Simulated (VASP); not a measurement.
Input:

```
LaAs
1.0
    0.00000     3.40368     3.40368
    3.40368     0.00000     3.40368
    3.40368     3.40368     0.00000
La As
1 1
Direct
  0.00000   0.00000   0.00000
  0.25000   0.25000   0.25000
```

The numbers are results of PBE GGA, VASP's PBE PAW potentials (set 64) (plane waves; VASP), not measurements. Run with 400 eV cut-off, 8×8×8 Γ-centred mesh, tetrahedra with Blöchl corrections, potentials La As.

Tabulate the total density of states (states/eV per cell) against energy (eV; zero at the valence-band maximum or, without a gap, the Fermi level), up to 2.20 eV. Only the lowest few empty bands were computed, so states higher up are missing from this run.

(E (eV), DOS (states/eV)): (-9.92, 0.00); (-9.64, 0.00); (-9.45, 0.00); (-9.17, 0.00); (-8.89, 0.43); (-8.71, 1.45); (-8.43, 7.34); (-8.15, 0.00); (-7.96, 0.00); (-7.68, 0.00); (-7.50, 0.00); (-7.22, 0.00); (-6.94, 0.00); (-6.75, 0.00); (-6.47, 0.00); (-6.19, 0.00); (-6.00, 0.00); (-5.73, 0.00); (-5.45, 0.00); (-5.26, 0.00); (-4.98, 0.00); (-4.70, 0.00); (-4.51, 0.00); (-4.23, 0.00); (-4.05, 0.00); (-3.77, 0.00); (-3.49, 0.00); (-3.30, 0.00); (-3.02, 0.00); (-2.74, 0.00); (-2.56, 0.00); (-2.28, 0.00); (-2.00, 0.00); (-1.81, 0.35); (-1.53, 2.33); (-1.25, 3.84); (-1.07, 1.38); (-0.79, 7.91); (-0.60, 4.19); (-0.32, 2.67); (-0.04, 0.75); (0.15, 0.00); (0.43, 0.00); (0.70, 0.00); (0.89, 0.00); (1.17, 0.00); (1.45, 0.46); (1.64, 2.22); (1.92, 2.25); (2.20, 2.78)
Within 2 eV below the valence-band maximum the largest weight inside VASP's projection spheres is As p, then La d.

The structure was generated: LaAs was put into the zinc blende type (F-43m), which need not be its known phase. It was relaxed first, which changed the volume by -26 %.
